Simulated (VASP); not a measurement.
Level of theory: PBE GGA, VASP's PBE PAW potentials (set 64) (plane waves; VASP 6.6.1).

VASP ran on this input.

### KPOINTS
```
kpoints
0
gamma
 1 1 1
0 0 0
```

INCAR:
```
! general
SYSTEM  = Ga26As28
PREC    = Normal
ENCUT   = 400   ! plane-wave cut-off (eV)
LREAL   = Auto
LASPH   = T   ! aspherical one-centre terms
ISYM    = 0
NELECT  = 219.0

! electronic loop
EDIFF   = 1E-5   ! SCF stop (eV)
NELM    = 100
NELMIN  = 4
ALGO    = Fast   ! Davidson, then RMM-DIIS
LMAXMIX = 4

! smearing
ISMEAR  = 0
SIGMA   = 0.05   ! width (eV)

! functional
GGA     = PE   ! PBE

! spin
ISPIN   = 2   ! spin-polarised
NUPDOWN = 1

! ions
IBRION  = 2   ! conjugate gradients
NSW     = 60   ! most ionic steps
ISIF    = 2
EDIFFG  = -0.03

! output
LWAVE   = F
LCHARG  = F
LORBIT  = 10
```

POSCAR:
```
Ga26As28
1
   -0.0000000000     8.6408795073     8.6408795073
    8.6408795073    -0.0000000000     8.6408795073
    8.6408795073     8.6408795073    -0.0000000000
Ga As
26 28
Direct
  0.0000000000   0.0000000000   0.0000000000
  0.0000000000   0.0000000000   0.3333330000
  0.0000000000   0.0000000000   0.6666670000
  0.0000000000   0.3333330000   0.0000000000
  0.0000000000   0.3333330000   0.3333330000
  0.0000000000   0.3333330000   0.6666670000
  0.0000000000   0.6666670000   0.0000000000
  0.0000000000   0.6666670000   0.3333330000
  0.0000000000   0.6666670000   0.6666670000
  0.3333330000   0.0000000000   0.0000000000
  0.3333330000   0.0000000000   0.3333330000
  0.3333330000   0.0000000000   0.6666670000
  0.3333330000   0.3333330000   0.0000000000
  0.3333330000   0.3333330000   0.3333330000
  0.3333330000   0.6666670000   0.0000000000
  0.3333330000   0.6666670000   0.3333330000
  0.3333330000   0.6666670000   0.6666670000
  0.6666670000   0.0000000000   0.0000000000
  0.6666670000   0.0000000000   0.3333330000
  0.6666670000   0.0000000000   0.6666670000
  0.6666670000   0.3333330000   0.0000000000
  0.6666670000   0.3333330000   0.3333330000
  0.6666670000   0.3333330000   0.6666670000
  0.6666670000   0.6666670000   0.0000000000
  0.6666670000   0.6666670000   0.3333330000
  0.6666670000   0.6666670000   0.6666670000
  0.0833330000   0.0833330000   0.0833330000
  0.0833330000   0.0833330000   0.4166670000
  0.0833330000   0.0833330000   0.7500000000
  0.0833330000   0.4166670000   0.0833330000
  0.0833330000   0.4166670000   0.4166670000
  0.0837680000   0.4158970000   0.7532340000
  0.0833330000   0.7500000000   0.0833330000
  0.0833330000   0.7500000000   0.4166670000
  0.0833330000   0.7500000000   0.7500000000
  0.4166670000   0.0833330000   0.0833330000
  0.4166670000   0.0833330000   0.4166670000
  0.4179790000   0.0851980000   0.7517170000
  0.4166670000   0.4166670000   0.0833330000
  0.4157660000   0.4150330000   0.4172390000
  0.3312820000   0.3321340000   0.6644070000
  0.4189610000   0.4166340000   0.7442610000
  0.4166670000   0.7500000000   0.0833330000
  0.4166670000   0.7500000000   0.4166670000
  0.4166670000   0.7500000000   0.7500000000
  0.7500000000   0.0833330000   0.0833330000
  0.7500000000   0.0833330000   0.4166670000
  0.7500000000   0.0833330000   0.7500000000
  0.7500000000   0.4166670000   0.0833330000
  0.7500000000   0.4166670000   0.4166670000
  0.7500000000   0.4166670000   0.7500000000
  0.7500000000   0.7500000000   0.0833330000
  0.7500000000   0.7500000000   0.4166670000
  0.7500000000   0.7500000000   0.7500000000
```

POTCAR, in this order: Ga As (PBE.64 set). Program: vasp_gam. The INCAR's line for the spin-polarised start is left out here.

Output of the run:

File OUTCAR:
```
 ion  position               nearest neighbor table
   1  0.000  0.000  0.000-  27 2.49  29 2.49  33 2.49  46 2.49
   2  0.000  0.000  0.333-  27 2.49  28 2.49  34 2.49  47 2.49
   3  0.000  0.000  0.667-  29 2.49  28 2.49  35 2.49  48 2.49
   4  0.000  0.333  0.000-  32 2.46  30 2.49  27 2.49  49 2.49
   5  0.000  0.333  0.333-  28 2.49  30 2.49  50 2.49  31 2.49
   6  0.000  0.333  0.667-  29 2.49  31 2.49  51 2.49  32 2.52
   7  0.000  0.667  0.000-  33 2.49  30 2.49  35 2.49  52 2.49
   8  0.000  0.667  0.333-  31 2.49  33 2.49  34 2.49  53 2.49
   9  0.000  0.667  0.667-  35 2.49  34 2.49  54 2.49  32 2.50
  10  0.333  0.000  0.000-  38 2.48  36 2.49  27 2.49  43 2.49
  11  0.333  0.000  0.333-  28 2.49  36 2.49  44 2.49  37 2.49
  12  0.333  0.000  0.667-  29 2.49  37 2.49  45 2.49  38 2.54
  13  0.333  0.333  0.000-  30 2.49  36 2.49  39 2.49  42 2.55
  14  0.333  0.333  0.333-  40 2.47  37 2.49  39 2.49  31 2.49
  15  0.333  0.667  0.000-  33 2.49  39 2.49  43 2.49  45 2.49
  16  0.333  0.667  0.333-  34 2.49  43 2.49  44 2.49  40 2.51
  17  0.333  0.667  0.667-  35 2.49  44 2.49  45 2.49  42 2.50
  18  0.667  0.000  0.000-  46 2.49  36 2.49  48 2.49  52 2.49
  19  0.667  0.000  0.333-  37 2.49  46 2.49  47 2.49  53 2.49
  20  0.667  0.000  0.667-  38 2.48  48 2.49  47 2.49  54 2.49
  21  0.667  0.333  0.000-  39 2.49  46 2.49  49 2.49  51 2.49
  22  0.667  0.333  0.333-  47 2.49  49 2.49  50 2.49  40 2.50
  23  0.667  0.333  0.667-  42 2.47  48 2.49  50 2.49  51 2.49
  24  0.667  0.667  0.000-  52 2.49  49 2.49  43 2.49  54 2.49
...
```

OSZICAR:
```
       N       E                     dE             d eps       ncg     rms          rms(c)
DAV:   1     0.131575073410E+04    0.13158E+04   -0.79177E+04   552   0.112E+03
DAV:   2    -0.583959381387E+02   -0.13741E+04   -0.13081E+04   724   0.202E+02
DAV:   3    -0.207858958982E+03   -0.14946E+03   -0.14600E+03   640   0.706E+01
DAV:   4    -0.213176221913E+03   -0.53173E+01   -0.52045E+01   664   0.133E+01
DAV:   5    -0.213335983284E+03   -0.15976E+00   -0.15833E+00   680   0.214E+00    0.200E+01
RMM:   6    -0.207702037559E+03    0.56339E+01   -0.84713E+00   552   0.431E+00    0.117E+01
RMM:   7    -0.206997858581E+03    0.70418E+00   -0.11762E+01   552   0.496E+00    0.320E+00
RMM:   8    -0.206900878513E+03    0.96980E-01   -0.95874E-01   558   0.209E+00    0.187E+00
RMM:   9    -0.206924362082E+03   -0.23484E-01   -0.45677E-01   552   0.114E+00    0.618E-01
RMM:  10    -0.206906553964E+03    0.17808E-01   -0.82515E-02   564   0.507E-01    0.209E-01
RMM:  11    -0.206911758964E+03   -0.52050E-02   -0.21612E-02   593   0.236E-01    0.165E-01
RMM:  12    -0.206911472456E+03    0.28651E-03   -0.69791E-03   553   0.143E-01    0.461E-02
RMM:  13    -0.206911757733E+03   -0.28528E-03   -0.20411E-03   591   0.660E-02    0.621E-02
RMM:  14    -0.206911627972E+03    0.12976E-03   -0.32346E-04   558   0.311E-02    0.233E-02
RMM:  15    -0.206911638599E+03   -0.10628E-04   -0.33500E-04   559   0.247E-02    0.121E-02
RMM:  16    -0.206911636488E+03    0.21112E-05   -0.36255E-05   415   0.113E-02
   1 F= -.20691164E+03 E0= -.20691164E+03  d E =-.206912E+03  mag=     1.0000
       N       E                     dE             d eps       ncg     rms          rms(c)
DAV:   1    -0.207044444924E+03   -0.13281E+00   -0.46941E+00   618   0.383E+00    0.681E-01
RMM:   2    -0.207072114742E+03   -0.27670E-01   -0.33275E-01   552   0.924E-01    0.256E-01
RMM:   3    -0.207077081878E+03   -0.49671E-02   -0.54292E-02   571   0.382E-01    0.194E-01
RMM:   4    -0.207077183714E+03   -0.10184E-03   -0.79386E-03   576   0.151E-01    0.113E-01
RMM:   5    -0.207077186519E+03   -0.28046E-05   -0.15342E-03   570   0.694E-02    0.432E-02
RMM:   6    -0.207077219984E+03   -0.33465E-04   -0.36341E-04   578   0.314E-02    0.191E-02
RMM:   7    -0.207077226000E+03   -0.60157E-05   -0.83180E-05   455   0.152E-02
   2 F= -.20707723E+03 E0= -.20707723E+03  d E =-.165590E+00  mag=     1.0000
       N       E                     dE             d eps       ncg     rms          rms(c)
DAV:   1    -0.207105984239E+03   -0.28764E-01   -0.38578E+00   592   0.347E+00    0.611E-01
RMM:   2    -0.207128369848E+03   -0.22386E-01   -0.27240E-01   552   0.846E-01    0.226E-01
RMM:   3    -0.207132613345E+03   -0.42435E-02   -0.45456E-02   577   0.352E-01    0.164E-01
RMM:   4    -0.207132674718E+03   -0.61373E-04   -0.64380E-03   574   0.139E-01    0.958E-02
RMM:   5    -0.207132691204E+03   -0.16486E-04   -0.13113E-03   570   0.651E-02    0.370E-02
RMM:   6    -0.207132715947E+03   -0.24743E-04   -0.28267E-04   579   0.285E-02    0.182E-02
RMM:   7    -0.207132721184E+03   -0.52369E-05   -0.74370E-05   445   0.144E-02
   3 F= -.20713272E+03 E0= -.20713272E+03  d E =-.221085E+00  mag=     1.0000
       N       E                     dE             d eps       ncg     rms          rms(c)
DAV:   1    -0.207133058202E+03   -0.34225E-03   -0.74582E-02   648   0.488E-01    0.873E-02
RMM:   2    -0.207133500075E+03   -0.44187E-03   -0.53728E-03   552   0.119E-01    0.314E-02
RMM:   3    -0.207133591378E+03   -0.91303E-04   -0.94643E-04   580   0.499E-02    0.203E-02
RMM:   4    -0.207133594406E+03   -0.30280E-05   -0.13883E-04   491   0.204E-02    0.118E-02
RMM:   5    -0.207133596249E+03   -0.18431E-05   -0.33808E-05   381   0.101E-02
   4 F= -.20713360E+03 E0= -.20713360E+03  d E =-.221960E+00  mag=     1.0000
       N       E                     dE             d eps       ncg     rms          rms(c)
DAV:   1    -0.207156808117E+03   -0.23214E-01   -0.11434E+00   592   0.197E+00    0.354E-01
RMM:   2    -0.207163769925E+03   -0.69618E-02   -0.83371E-02   552   0.511E-01    0.132E-01
RMM:   3    -0.207165027406E+03   -0.12575E-02   -0.13458E-02   587   0.205E-01    0.876E-02
RMM:   4    -0.207165012916E+03    0.14490E-04   -0.16063E-03   565   0.769E-02    0.487E-02
RMM:   5    -0.207165024347E+03   -0.11430E-04   -0.41304E-04   559   0.385E-02    0.192E-02
RMM:   6    -0.207165031614E+03   -0.72674E-05   -0.99178E-05   494   0.171E-02
   5 F= -.20716503E+03 E0= -.20716503E+03  d E =-.314354E-01  mag=     1.0000
       N       E                     dE             d eps       ncg     rms          rms(c)
DAV:   1    -0.207166979799E+03   -0.19555E-02   -0.49230E-01   608   0.129E+00    0.233E-01
RMM:   2    -0.207170019918E+03   -0.30401E-02   -0.36079E-02   552   0.336E-01    0.869E-02
RMM:   3    -0.207170568988E+03   -0.54907E-03   -0.58283E-03   588   0.135E-01    0.560E-02
RMM:   4    -0.207170559533E+03    0.94548E-05   -0.67692E-04   563   0.506E-02    0.307E-02
RMM:   5    -0.207170567454E+03   -0.79204E-05   -0.19667E-04   553   0.261E-02    0.125E-02
RMM:   6    -0.207170570286E+03   -0.28328E-05   -0.40414E-05   396   0.112E-02
   6 F= -.20717057E+03 E0= -.20717057E+03  d E =-.369740E-01  mag=     1.0000
       N       E                     dE             d eps       ncg     rms          rms(c)
DAV:   1    -0.207172840758E+03   -0.22733E-02   -0.10046E-01   608   0.631E-01    0.112E-01
RMM:   2    -0.207173337405E+03   -0.49665E-03   -0.65392E-03   552   0.157E-01    0.393E-02
RMM:   3    -0.207173438325E+03   -0.10092E-03   -0.11375E-03   586   0.647E-02    0.250E-02
RMM:   4    -0.207173437060E+03    0.12647E-05   -0.15768E-04   553   0.252E-02    0.111E-02
RMM:   5    -0.207173440236E+03   -0.31756E-05   -0.42177E-05   410   0.125E-02
   7 F= -.20717344E+03 E0= -.20717344E+03  d E =-.286995E-02  mag=     1.0000
       N       E                     dE             d eps       ncg     rms          rms(c)
DAV:   1    -0.207173675411E+03   -0.23835E-03   -0.28744E-02   624   0.338E-01    0.601E-02
RMM:   2    -0.207173819010E+03   -0.14360E-03   -0.19131E-03   552   0.847E-02    0.217E-02
RMM:   3    -0.207173851577E+03   -0.32567E-04   -0.35187E-04   589   0.355E-02    0.143E-02
RMM:   4    -0.207173851492E+03    0.84371E-07   -0.47276E-05   417   0.138E-02
   8 F= -.20717385E+03 E0= -.20717385E+03  d E =-.328121E-02  mag=     1.0000
       N       E                     dE             d eps       ncg     rms          rms(c)
DAV:   1    -0.207174409684E+03   -0.55811E-03   -0.26491E-02   592   0.327E-01    0.513E-02
RMM:   2    -0.207174532725E+03   -0.12304E-03   -0.14880E-03   552   0.752E-02    0.167E-02
RMM:   3    -0.207174560636E+03   -0.27911E-04   -0.27557E-04   578   0.315E-02    0.118E-02
RMM:   4    -0.207174561709E+03   -0.10728E-05   -0.32343E-05   379   0.118E-02
   9 F= -.20717456E+03 E0= -.20717456E+03  d E =-.710216E-03  mag=     1.0000
       N       E                     dE             d eps       ncg     rms          rms(c)
DAV:   1    -0.207174651581E+03   -0.90946E-04   -0.16186E-02   624   0.255E-01    0.402E-02
RMM:   2    -0.207174728241E+03   -0.76659E-04   -0.92066E-04   552   0.592E-02    0.135E-02
RMM:   3    -0.207174745990E+03   -0.17750E-04   -0.17164E-04   526   0.250E-02    0.957E-03
RMM:   4    -0.207174747364E+03   -0.13742E-05   -0.23857E-05   357   0.964E-03
  10 F= -.20717475E+03 E0= -.20717475E+03  d E =-.895872E-03  mag=     1.0000
```

### OUTCAR
```
------------------------ aborting loop because EDIFF is reached ----------------------------------------
  FORCE on cell =-STRESS in cart. coord.  units (eV):
  Direction    XX          YY          ZZ          XY          YZ          ZX
  --------------------------------------------------------------------------------------
  Total       28.9064083     28.9129491     28.9337020     -0.0718565     -0.0271514     -0.1009477
  in kB       35.8922655     35.9003870     35.9261553     -0.0892222     -0.0337131     -0.1253439
  external PRESSURE =      35.9062693 kB  Pullay stress =       0.0000000 kB
  volume of cell :     1290.34
      direct lattice vectors                 reciprocal lattice vectors
     0.000000000  8.640879507  8.640879507    -0.057864480  0.057864480  0.057864480
     8.640879507  0.000000000  8.640879507     0.057864480 -0.057864480  0.057864480
     8.640879507  8.640879507  0.000000000     0.057864480  0.057864480 -0.057864480
  FREE ENERGIE OF THE ION-ELECTRON SYSTEM (eV)
  ---------------------------------------------------
  free  energy   TOTEN  =      -207.1747473644 eV

  energy  without entropy=     -207.1747472302  energy(sigma->0) =     -207.17474730

 total charge

# of ion       s       p       d       tot
------------------------------------------
    1        1.057   1.153   0.130   2.340
    2        1.054   1.154   0.130   2.339
    3        1.054   1.154   0.130   2.339
    4        1.058   1.163   0.132   2.353
    5        1.054   1.154   0.130   2.339
    6        1.058   1.162   0.132   2.353
    7        1.057   1.154   0.130   2.341
    8        1.057   1.154   0.130   2.341
    9        1.058   1.163   0.132   2.353
   10        1.058   1.163   0.132   2.353
   11        1.054   1.154   0.131   2.339
   12        1.058   1.162   0.132   2.352
   13        1.058   1.162   0.132   2.353
   14        1.058   1.162   0.132   2.352
   15        1.054   1.163   0.132   2.349
   16        1.058   1.163   0.132   2.353
   17        1.058   1.162   0.132   2.352
   18        1.057   1.154   0.130   2.340
   19        1.057   1.154   0.130   2.341
   20        1.058   1.162   0.132   2.353
   21        1.054   1.163   0.132   2.349
   22        1.058   1.163   0.132   2.353
   23        1.058   1.162   0.132   2.352
   24        1.054   1.163   0.132   2.349
   25        1.057   1.154   0.130   2.341
   26        1.054   1.163   0.132   2.349
   27        1.193   1.628   0.022   2.843
   28        1.196   1.629   0.022   2.847
   29        1.193   1.628   0.022   2.844
   30        1.193   1.629   0.022   2.844
   31        1.193   1.628   0.022   2.844
   32        1.224   1.566   0.027   2.816
   33        1.195   1.628   0.022   2.845
   34        1.193   1.628   0.022   2.844
   35        1.193   1.628   0.022   2.844
   36        1.193   1.628   0.022   2.844
   37        1.193   1.628   0.022   2.844
   38        1.224   1.566   0.027   2.816
   39        1.202   1.620   0.024   2.846
   40        1.224   1.566   0.027   2.817
   41        1.367   1.301   0.035   2.703
   42        1.223   1.566   0.027   2.816
   43        1.202   1.620   0.024   2.846
   44        1.193   1.628   0.022   2.844
   45        1.202   1.620   0.024   2.846
   46        1.195   1.628   0.022   2.846
   47        1.193   1.628   0.022   2.844
   48        1.193   1.628   0.022   2.844
   49        1.202   1.620   0.024   2.846
   50        1.193   1.628   0.022   2.844
   51        1.202   1.620   0.024   2.845
   52        1.195   1.629   0.022   2.846
   53        1.195   1.628   0.022   2.846
   54        1.202   1.620   0.024   2.846
--------------------------------------------------
tot         61.243  75.105   4.078 140.426

 magnetization (x)

# of ion       s       p       d       tot
------------------------------------------
    1        0.026   0.002  -0.000   0.027
    2        0.018   0.001  -0.000   0.019
    3        0.018   0.001  -0.000   0.019
    4        0.006   0.002   0.000   0.009
    5        0.018   0.001  -0.000   0.019
    6        0.007   0.002   0.000   0.009
    7        0.026   0.002  -0.000   0.027
    8        0.026   0.002  -0.000   0.027
    9        0.006   0.002   0.000   0.009
   10        0.006   0.002   0.000   0.009
   11        0.018   0.001  -0.000   0.019
   12        0.007   0.002   0.000   0.009
   13        0.006   0.002   0.000   0.009
   14        0.007   0.002   0.000   0.009
   15        0.018   0.002  -0.000   0.020
   16        0.006   0.002   0.000   0.009
   17        0.006   0.002   0.000   0.009
   18        0.026   0.002  -0.000   0.027
   19        0.026   0.002  -0.000   0.027
   20        0.006   0.002   0.000   0.009
   21        0.018   0.002  -0.000   0.020
   22        0.006   0.002   0.000   0.009
   23        0.006   0.002   0.000   0.009
   24        0.018   0.002  -0.000   0.020
   25        0.026   0.002  -0.000   0.027
   26        0.018   0.002  -0.000   0.020
   27        0.013  -0.001   0.000   0.013
...
```
(Selected blocks of OUTCAR.)

### CONTCAR
```
Ga26As28
   1.00000000000000
     0.0000000000000000    8.6408795072999993    8.6408795072999993
     8.6408795072999993    0.0000000000000000    8.6408795072999993
     8.6408795072999993    8.6408795072999993    0.0000000000000000
  Ga              As
    26    28
Direct
     0.9998205364248871    0.9997827155186600    0.0001446085907636
     0.0000892115496553    0.9998470361336330    0.3336707857127871
     0.0004994790400937    0.0000769057303696    0.6663378480222932
     0.9981733241927869    0.3327838552594323    0.0030434389743728
     0.0003765846877214    0.3329715605705200    0.3333497735518340
     0.9982911306689290    0.3330543911918703    0.6665821096366300
     0.9998639998122907    0.6668074172040066    0.0001713259333127
     0.9998057568355341    0.6668286761047447    0.3331342466986994
     0.9983584970167392    0.6690063315164906    0.6664249439619266
     0.3329659183478139    0.9983757609594733    0.0026577784494157
     0.3329246034761454    0.0002566018439828    0.3334846121367286
     0.3331258448831884    0.9984596122195752    0.6665310455861090
     0.3331541164860020    0.3331057752120460    0.0014533949140658
     0.3327653003407275    0.3327754464970615    0.3312943153311548
     0.3331431510274220    0.6667063932360838    0.9999096750940631
     0.3329746350593210    0.6688274147911782    0.3316878604096223
     0.3330557169143863    0.6690014387937174    0.6659197702763099
     0.6668167450265559    0.9998192949054980    0.0002062567807396
     0.6668311778026366    0.9997801838025195    0.3331438270205206
     0.6692922265179954    0.9983852520173792    0.6663291359642654
     0.6666414835983335    0.3330701326987675    0.0000239220410739
     0.6689148821717870    0.3329114501130233    0.3317388143613858
     0.6691712478210579    0.3328333903125489    0.6658767975263266
     0.6667427827387655    0.6667939740194987    0.0001222284540738
     0.6668866989312600    0.6668734974427981    0.3330733151978456
     0.6666698121244394    0.6667676443661847    0.6664152910372985
     0.0832834320054990    0.0831300124697844    0.0835608942962423
     0.0833295425210074    0.0833341654097431    0.4166991619099965
     0.0835176105800014    0.0833540279138944    0.7501119573452908
     0.0836131007015390    0.4167238771211986    0.0832831546519355
     0.0831787081362161    0.4167337602192741    0.4168651966073902
     0.0722837684429355    0.4202414537239716    0.7540552363864079
     0.0835345758725061    0.7499249882392047    0.0832722081904736
     0.0833315350122154    0.7497723237961207    0.4168103278458767
     0.0835200028496196    0.7499981547745646    0.7500680415015716
     0.4167290015007766    0.0835243495590881    0.0833841998635537
     0.4167181550411433    0.0831768135684796    0.4168272024077234
     0.4203598418370569    0.0727068850285893    0.7537576799779913
     0.4175866740159039    0.4175964842079811    0.0819456642954505
     0.4202461166099021    0.4201439002028243    0.4054378289443714
     0.3330141806928061    0.3331997988155703    0.6661107776674762
     0.4200402207856226    0.4198619165218350    0.7523735987281703
     0.4175836507275766    0.7490903967753223    0.0823699897929731
     0.4167492369563568    0.7501304726142617    0.4163320548570849
     0.4176441784631138    0.7488828804365426    0.7508531786377084
     0.7499493042725772    0.0835030069280668    0.0832737806264488
     0.7500557125039699    0.0831148790957058    0.4166288695902842
     0.7503659523447166    0.0832467343657476    0.7500484676453141
     0.7489846998328612    0.4175767806247159    0.0824789028667634
     0.7502742988783715    0.4167529727687304    0.4163130174998898
     0.7488174905090136    0.4175919244638866    0.7509065346048132
     0.7499805211453395    0.7499659157076995    0.0832666194438925
     0.7499600013948065    0.7499466921018939    0.4168176690947877
     0.7490826228700791    0.7491012800842489    0.7509446630565056
```

The cell is charged, with a uniform compensating background; the energy and pressure are not corrected for this. The supercell is sampled at Γ alone, which is coarse: total energies, pressure and levels can be off, energies of defects by several tenths of an eV. The run has a spin-polarised start.

The cell is a 54-atom supercell of zinc-blende GaAs with an As antisite on a Ga site: As_Ga, charge -1. The small moments on all sites show that the added electron is spread over the cell, as in a conduction-band state, and not bound at the antisite.
